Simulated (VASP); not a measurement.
# Sn2F (P1) in VASP: single point with PBE

Aim: the single point of Sn2F with PBE.

Everything below comes from runs of VASP 6.6.1. Logs are shortened: lines on timing, memory, paths and dates and some standing lists are left out, and cuts for length are marked.

## 1. The cell of the first run

The typed cell holds 6 atoms: a = 3.289 Å, b = 4.577 Å, c = 10.488 Å, α = 96.58°, β = 100.19°, γ = 89.28°.

## 2. Single point, PBE

INCAR

```
SYSTEM = Sn2F
  PREC = Accurate
  ENCUT = 520
  EDIFF = 1E-6
  ISMEAR = 0
  SIGMA = 0.1
  LREAL = .FALSE.
  LASPH = .TRUE.
  NELM = 80
  ALGO = Fast
  ISIF = 2
  LWAVE = .FALSE.
  LCHARG = .FALSE.
  GGA = PE
  NBANDS = 44
```

KPOINTS

```
regular mesh
0
G
  6 4 2
  0 0 0
```

POSCAR

```
Sn2F
1.0
    3.2673817961     -0.1873532475     -0.3257984452
    0.2888601952      4.5574414287     -0.3041230632
   -0.8521099648     -0.4568810397     10.4432172222
Sn F
4 2
Direct
    0.0160728353      0.1151062318      0.5931892655
    0.2873968092      0.4786559500      0.1636546212
    0.6499539219      0.3846800126      0.9066608803
    0.3754137968      0.0216702630      0.3361615800
   -0.0079207719      0.5812415106      0.5607932725
    0.6790834089      0.9186460319      0.9395403803
```

Potentials or basis: VASP PAW PBE potentials, release 64 (Sn_d, F).

Launch:

```
$ cat potpaw_PBE.64/Sn_d/POTCAR potpaw_PBE.64/F/POTCAR > POTCAR
$ mpirun -np 1 vasp_std > vasp.out
```

OUTCAR:

```text
SYSTEM = Sn2F
   PREC = Accurate
   ENCUT = 520
   EDIFF = 1E-6
   ISMEAR = 0
   LREAL = .FALSE.
   LASPH = .TRUE.
   NELM = 80
   ISIF = 2
   GGA = PE

 ion  position               nearest neighbor table
   1  0.016  0.115  0.593-   5 2.20   5 2.43   4 3.10   4 3.11   3 3.66
   2  0.287  0.479  0.164-   4 2.89   4 2.90   3 3.10   3 3.12
   3  0.650  0.385  0.907-   6 2.20   6 2.43   2 3.10   2 3.12   1 3.66
   4  0.375  0.022  0.336-   2 2.89   2 2.90   1 3.10   1 3.11
   5  0.992  0.581  0.561-   1 2.20   1 2.43
   6  0.679  0.919  0.940-   3 2.20   3 2.43

  LATTYP: Found a triclinic cell.
 ALAT       =     4.5767022435
 B/A-ratio  =     1.2387374173
 C/A-ratio  =     2.2771085026
 COS(alpha) =     0.0101423639
 COS(beta)  =     0.1114399077
 COS(gamma) =     0.8145595574

  Lattice vectors:

 A1 = (   0.2888601952,   4.5574414287,  -0.3041230632)
 A2 = (   3.5562419913,   4.3700881812,  -0.6299215084)
 A3 = (  -2.4152718313,   0.6442342872, -10.1174187770)

Analysis of symmetry for initial positions (statically):
=====================================================================
 Subroutine PRICEL returns:
 Original cell was already a primitive cell.

 Routine SETGRP: Setting up the symmetry group for a
 triclinic supercell.

 Subroutine GETGRP returns: Found  1 space group operations
 (whereof  1 operations were pure point group operations)
 out of a pool of  2 trial point group operations.

The static configuration has the point symmetry C_1 .

Analysis of symmetry for dynamics (positions and initial velocities):
=====================================================================
 Subroutine PRICEL returns:
 Original cell was already a primitive cell.

 Routine SETGRP: Setting up the symmetry group for a
 triclinic supercell.

 Subroutine GETGRP returns: Found  1 space group operations
 (whereof  1 operations were pure point group operations)
 out of a pool of  2 trial point group operations.

The dynamic configuration has the point symmetry C_1 .

 Subroutine INISYM returns: Found  1 space group operations
 (whereof  1 operations are pure point group operations),
 and found     1 'primitive' translations

----------------------------------------------------------------------------------------

                                     Primitive cell

  volume of cell :     154.3493

  direct lattice vectors                    reciprocal lattice vectors
     3.267381796 -0.187353247 -0.325798445     0.307454562 -0.017865213  0.024305041
     0.288860195  4.557441429 -0.304123063     0.013640629  0.219271206  0.010705913
    -0.852109965 -0.456881040 10.443217222     0.009988938  0.005828182  0.096825953

  length of vectors
     3.288925306  4.576702244 10.487879558     0.308930750  0.219955780  0.097514162

  position of ions in fractional coordinates (direct lattice)
     0.016072835  0.115106232  0.593189266
     0.287396809  0.478655950  0.163654621
     0.649953922  0.384680013  0.906660880
     0.375413797  0.021670263  0.336161580
     0.992079228  0.581241511  0.560793272
     0.679083409  0.918646032  0.939540380

  ion indices of the primitive-cell ions
   primitive index   ion index
                 1           1
                 2           2
                 3           3
                 4           4
                 5           5
                 6           6

----------------------------------------------------------------------------------------

 KPOINTS: regular mesh

Automatic generation of k-mesh.
 Grid dimensions read from file:
 generate k-points for:    6    4    2

 Generating k-lattice:

  Cartesian coordinates                     Fractional coordinates (reciprocal lattice)
     0.051242427 -0.002977535  0.004050840     0.166666667  0.000000000 -0.000000000
     0.003410157  0.054817802  0.002676478    -0.000000000  0.250000000 -0.000000000
     0.004994469  0.002914091  0.048412976     0.000000000  0.000000000  0.500000000

  Length of vectors
     0.051488458  0.054988945  0.048757081

  Shift w.r.t. Gamma in fractional coordinates (k-lattice)
     0.000000000  0.000000000  0.000000000

 Subroutine IBZKPT returns following result:
 ===========================================

 Found     28 irreducible k-points:

 Following reciprocal coordinates:
            Coordinates               Weight
  0.000000  0.000000  0.000000      1.000000
  0.166667  0.000000  0.000000      2.000000
  0.333333 -0.000000  0.000000      2.000000
  0.500000 -0.000000  0.000000      1.000000
 -0.000000  0.250000  0.000000      2.000000
  0.166667  0.250000  0.000000      2.000000
[... 16 lines left out ...]
 -0.333333  0.250000  0.500000      2.000000
 -0.166667  0.250000  0.500000      2.000000
 [... further k-points ...]
   k-points           NKPTS =     28   k-points in BZ     NKDIM =     28   number of bands    NBANDS=     44
   number of dos      NEDOS =    301   number of ions     NIONS =      6
   total plane-waves  NPLWV =  69120
   dimension x,y,z NGX =    24 NGY =   36 NGZ =   80
   dimension x,y,z NGXF=    48 NGYF=   72 NGZF=  160
   ions per type =               4   2
   NGX,Y,Z   is equivalent  to a cutoff of  12.13, 13.08, 12.68 a.u.
   NGXF,Y,Z  is equivalent  to a cutoff of  24.26, 26.15, 25.36 a.u.
 SYSTEM =  Sn2F
   PREC   = accura    normal or accurate (medium, high low for compatibility)
   ISTART =      0    job   : 0-new  1-cont  2-samecut
   ICHARG =      2    charge: 1-file 2-atom 10-const
   ISPIN  =      1    spin polarized calculation?
   LNONCOLLINEAR =      F non collinear calculations
   LSORBIT =      F    spin-orbit coupling
   LASPH  =      T    aspherical Exc in radial PAW
   ENCUT  =  520.0 eV  38.22 Ry    6.18 a.u.   6.12  8.51 19.50*2*pi/ulx,y,z
   NELM   =     80;   NELMIN=  2; NELMDL= -5     # of ELM steps
   EDIFF  = 0.1E-05   stopping-criterion for ELM
   LREAL  =      F    real-space projection
   EDIFFG = 0.1E-04   stopping-criterion for IOM
   NSW    =      0    number of steps for IOM
   IBRION =     -1    ionic relax: 0-MD 1-quasi-New 2-CG
   NFREE  =      0    steps in history (QN), initial steepest desc. (CG)
   ISIF   =      2    stress and relaxation
   ISYM   =      2    0-nonsym 1-usesym 2-fastsym
   POTIM  = 0.5000    time-step for ionic-motion
   TEBEG  =    0.0;   TEEND  =   0.0 temperature during run
   PSTRESS=    0.0 pullay stress
   NELECT =      70.0000    total number of electrons
   NUPDOWN=      -1.0000    fix difference up-down
   EMIN   =  10.00;   EMAX   =-10.00  energy-range for DOS
   EFERMI =   0.00;   METHOD = LEGACY
   ISMEAR =     0;   SIGMA  =   0.10  broadening in eV -4-tet -1-fermi 0-gaus
   EFERMI_NEDOS =   21; number of points for ismear=-14 and -15
   IALGO  =     68    algorithm
   IMIX   =      4    mixing-type and parameters
     AMIX     =   0.40;   BMIX     =  1.00
     AMIX_MAG =   1.60;   BMIX_MAG =  1.00
  volume/ion in A,a.u.               =      25.72       173.60
  Fermi-wavevector in a.u.,A,eV,Ry     =   1.257784  2.376866 21.524684  1.582020
  Thomas-Fermi vector in A             =   2.391426
   LORBIT       =      0    0 simple, 1 ext, 2 COOP (PROOUT), +10 PAW based schemes
   GGA     = PE    functional components
   LHFCALC =     F    Hartree Fock is set to
   AEXX    =    0.0000 exact exchange contribution
   IVDW    =     0    specifies the selected vdW correction
   LEPSILON=     F    determine dielectric tensor
   LRPA    =     F    only Hartree local field effects (RPA)
 non-spin polarized calculation
 RMM-DIIS sequential band-by-band and
 Gauss-broadening in eV      SIGMA  =   0.10
  energy-cutoff  :      520.00
  volume of cell :      154.35
 maximum number of plane-waves:      4176
   NGX = 13   NGY = 17   NGZ = 39

 number of electron      70.0000014 magnetization

 Free energy of the ion-electron system (eV)
  ---------------------------------------------------
  ext. energy  EPLUGINS =         0.00000000
  ---------------------------------------------------
  free energy    TOTEN  =       -24.87140202 eV

  energy without entropy =      -24.86812858  energy(sigma->0) =      -24.86976530

 E-fermi :   4.7606     XC(G=0):  -9.0825

 val. band max:        4.7360840580   @ k =   0.3333  -0.0000   0.0000
 cond. band min:       4.9661845245   @ k =   0.5000   0.2500   0.0000
 fundamental gap:      0.2301004665
 Fermi energy:         4.7606248907

 k-point     1 :       0.0000    0.0000    0.0000
  band No.  band energies     occupation
      1     -18.3757      2.00000
      2     -18.3713      2.00000
      3     -16.6935      2.00000
      4     -16.6769      2.00000
      5     -16.6668      2.00000
      6     -16.6212      2.00000
[... 36 lines left out ...]
     43      11.4432      0.00000
     44      12.4919      0.00000

 k-point     2 :       0.1667    0.0000    0.0000
  band No.  band energies     occupation
      1     -18.3626      2.00000
      2     -18.3584      2.00000
      3     -16.6677      2.00000
      4     -16.6588      2.00000
      5     -16.6435      2.00000
      6     -16.6322      2.00000
[... 36 lines left out ...]
     43       9.9125      0.00000
     44      10.5138      0.00000

 k-point     3 :       0.3333   -0.0000    0.0000
  band No.  band energies     occupation
      1     -18.3363      2.00000
      2     -18.3324      2.00000
      3     -16.6664      2.00000
      4     -16.6618      2.00000
      5     -16.6532      2.00000
      6     -16.6150      2.00000
[... 36 lines left out ...]
     43      10.3865      0.00000
     44      10.7688      0.00000

 k-point     4 :       0.5000   -0.0000    0.0000
  band No.  band energies     occupation
      1     -18.3230      2.00000
      2     -18.3192      2.00000
      3     -16.6801      2.00000
      4     -16.6637      2.00000
      5     -16.6583      2.00000
      6     -16.6292      2.00000
[... 882 lines left out ...]
     43       9.9841      0.00000
     44      10.4558      0.00000

 k-point    23 :      -0.3333    0.2500    0.5000
  band No.  band energies     occupation
      1     -18.2230      2.00000
      2     -18.2197      2.00000
      3     -16.6650      2.00000
      4     -16.6533      2.00000
      5     -16.6447      2.00000
      6     -16.6210      2.00000
[... 36 lines left out ...]
     43      10.2475      0.00000
     44      10.6143      0.00000

 k-point    24 :      -0.1667    0.2500    0.5000
  band No.  band energies     occupation
      1     -18.2505      2.00000
      2     -18.2468      2.00000
      3     -16.6649      2.00000
      4     -16.6551      2.00000
      5     -16.6464      2.00000
      6     -16.6278      2.00000
[... 36 lines left out ...]
     43      10.4466      0.00000
     44      11.0226      0.00000

 [... further k-points ...]

------------------------ aborting loop because EDIFF is reached ----------------------------------------

  FORCE on cell =-STRESS in cart. coord.  units (eV):
  Direction    XX          YY          ZZ          XY          YZ          ZX
  --------------------------------------------------------------------------------------
  -------------------------------------------------------------------------------------
  Total       -0.1047064      0.0252822      0.1008027     -0.0163602     -0.1224450     -0.0084529
  in kB       -1.0868735      0.2624340      1.0463521     -0.1698217     -1.2710038     -0.0877428
  external PRESSURE =       0.0739709 kB  Pullay stress =       0.0000000 kB

 VOLUME and BASIS-vectors are now :
 -----------------------------------------------------------------------------
  energy-cutoff  :      520.00
  volume of cell :      154.35
      direct lattice vectors                 reciprocal lattice vectors
     3.267381796 -0.187353247 -0.325798445     0.307454562 -0.017865213  0.024305041
     0.288860195  4.557441429 -0.304123063     0.013640629  0.219271206  0.010705913
    -0.852109965 -0.456881040 10.443217222     0.009988938  0.005828182  0.096825953

 POSITION                                       TOTAL-FORCE (eV/Angst)
 -----------------------------------------------------------------------------------
     -0.41970      0.25056      6.15456         0.002011     -0.034776      0.025142
      0.93785      2.05283      1.46988        -0.000136     -0.013822     -0.005675
      1.46219      1.21715      9.13971        -0.004999      0.031218     -0.020902
      0.94643     -0.12516      3.38171         0.007496      0.013384      0.005731
      2.93154      2.20689      5.35650         0.003471      0.033233     -0.015121
      1.68359      3.63019      9.31120        -0.007843     -0.029238      0.010826
 -----------------------------------------------------------------------------------
    total drift:                                0.000273     -0.000011      0.000006

  FREE ENERGIE OF THE ION-ELECTRON SYSTEM (eV)
  ---------------------------------------------------
  free  energy   TOTEN  =       -24.8714020245 eV

  energy  without entropy=      -24.8681285767  energy(sigma->0) =      -24.86976530
```

Wall time 4.1 min (1 thread of Oxide Virtual Turin-like, shared host); peak memory 0.28 GiB.

What came out:

```yaml
Free_energy: -24.8714 eV
Pressure: 0.0 GPa
Largest_force: 0.043 eV/Å
Band_gap_on_the_k_mesh: zero (bands 35 and 36 overlap by 2.65 eV)
```

Forces on the atoms (eV/Å):
```
Sn   0.002 -0.035  0.025
Sn   0.000 -0.014 -0.006
Sn  -0.005  0.031 -0.021
Sn   0.007  0.013  0.006
F    0.003  0.033 -0.015
F   -0.008 -0.029  0.011
```

Stress tensor (GPa, compression positive):
```
-0.11 -0.02 -0.01
-0.02  0.03 -0.13
-0.01 -0.13  0.10
```

Levels at points of the mesh, in eV from the Fermi level:
| k point | band 33 | band 34 | band 35 | band 36 | band 37 | band 38 |
| --- | --- | --- | --- | --- | --- | --- |
| (0.00, 0.00, 0.00) | -1.86 | -1.35 | 1.15 | 2.82 | 3.88 | 3.89 |
| (0.50, 0.00, 0.00) | -2.52 | -1.74 | -0.60 | -0.57 | 0.33 | 2.28 |
| (0.00, 0.50, 0.00) | -2.79 | -1.74 | 1.07 | 1.29 | 2.35 | 2.65 |
| (0.50, 0.50, 0.00) | -2.47 | -2.44 | -1.30 | -1.19 | 0.79 | 0.94 |
| (0.00, 0.00, 0.50) | -1.36 | -0.26 | -0.04 | 2.19 | 2.89 | 3.99 |
| (0.50, 0.00, 0.50) | -2.58 | -1.79 | -0.44 | -0.44 | 0.33 | 2.09 |
| (0.00, 0.50, 0.50) | -2.59 | -1.45 | 0.51 | 0.59 | 3.31 | 3.60 |
| (0.50, 0.50, 0.50) | -2.46 | -2.43 | -1.31 | -1.16 | 0.81 | 0.93 |

Caveat: spin-orbit coupling is left out, which moves the levels of the heavy elements.

The gap in the log of VASP goes by the Fermi energy; the results here count the filled bands.